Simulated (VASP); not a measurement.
Calculation: PBEsol GGA, VASP's PBE PAW potentials (set 64) (plane waves; VASP).

VASP input:

KPOINTS:
```
Automatic mesh
0
Gamma
8 8 8
0 0 0
```

POSCAR:
```
NbIr3
1
    3.8822004460     0.0000000000     0.0000000000
    0.0000000000     3.8822004460     0.0000000000
    0.0000000000     0.0000000000     3.9210224505
Nb Ir
1 3
Direct
  0.0000000000   0.0000000000   0.0000000000
  0.5000000000   0.5000000000   0.0000000000
  0.0000000000   0.5000000000   0.5000000000
  0.5000000000   0.0000000000   0.5000000000
```

**INCAR**
```
ALGO = Normal
EDIFF = 1E-7
EDIFFG = -0.01
ENCUT = 480
GGA = PS
IBRION = 2
ISIF = 2
ISMEAR = 1
LASPH = .TRUE.
LCHARG = .FALSE.
LMAXMIX = 6
LREAL = .FALSE.
LWAVE = .FALSE.
NELM = 100
NSW = 30
PREC = Accurate
SIGMA = 0.1
SYSTEM = NbIr3
```

POTCAR, in this order: Nb_sv Ir (PBE.64 set). Program: vasp_std.

Unless said otherwise, spin-orbit coupling is left out, though it shifts the bands of the heavy elements here.

Problem. Estimate the energy per atom (σ→0), pressure, band gap (on the k-mesh).

Solution. 
The energy per atom (σ→0) is -10.737 eV/atom, the band gap (on the k-mesh) is none (metal, semimetal or under 0.01 eV) and the pressure is -3.31 GPa.

**OSZICAR**
```
...
DAV:  10    -0.429484150634E+02    0.47753E-03   -0.51274E-03  5960   0.785E-01    0.111E-01
DAV:  11    -0.429482350337E+02    0.18003E-03   -0.11170E-03  5696   0.366E-01    0.457E-02
DAV:  12    -0.429482543955E+02   -0.19362E-04   -0.68118E-05  5896   0.747E-02    0.214E-02
DAV:  13    -0.429482575629E+02   -0.31674E-05   -0.12894E-05  5968   0.363E-02    0.562E-03
DAV:  14    -0.429482567566E+02    0.80631E-06   -0.14513E-06  5688   0.128E-02    0.106E-03
DAV:  15    -0.429482566175E+02    0.13914E-06   -0.93221E-08  3200   0.347E-03    0.344E-04
DAV:  16    -0.429482566242E+02   -0.67630E-08   -0.16393E-08  3064   0.118E-03
   1 F= -.42948257E+02 E0= -.42947873E+02  d E =-.429483E+02
```

The structure comes from a computed database's NbIr3 entry (Pm-3m); how it stands against other phases isn't given here. This cell was strained or had an atom moved on purpose.
